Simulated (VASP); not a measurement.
MnSb (NiAs type) relaxed at rising pressure, in one space group throughout; other phases were not tried. The pressures are those reached. All values below come from PBE GGA, VASP's PBE PAW potentials (set 64) (plane waves; VASP).

```json
[
 {"P (GPa)": "0.04", "V (Å³/atom)": "20.282", "k-mesh": "9×9×6"},
 {"P (GPa)": "5.00", "V (Å³/atom)": "18.889", "k-mesh": "9×9×6"},
 {"P (GPa)": "10.01", "V (Å³/atom)": "17.825", "k-mesh": "9×9×6"},
 {"P (GPa)": "19.84", "V (Å³/atom)": "16.498", "k-mesh": "9×9×6"},
 {"P (GPa)": "30.13", "V (Å³/atom)": "15.536", "k-mesh": "9×9×6"}
]
```

The run at 45.02 GPa used a 10×10×7 mesh.

Problem. Fit an equation of state and predict the volume at 45.02 GPa.

Solution. Least squares on the third-order Birch-Murnaghan form, P = (3B0/2)(y⁷ − y⁵)[1 + (3/4)(B′ − 4)(y² − 1)] with y = (V0/V)^(1/3), gives V0 = 20.324 Å³/atom, B0 = 54 GPa and B′ = 5.4, and so 14.536 Å³/atom. The run gave 14.338 Å³/atom, -1.4 % from the fit. It lies on another branch of the same space group: between 30.13 and 45.02 GPa the c axis collapses from 5.115 to 4.558 Å while a grows. A smooth equation of state fitted below such a change can't foresee it.

Pressures at which the relaxation failed are left out.

The compound is MnSb in the NiAs type structure. Each run started ferromagnetic; other spin orders were not tried.
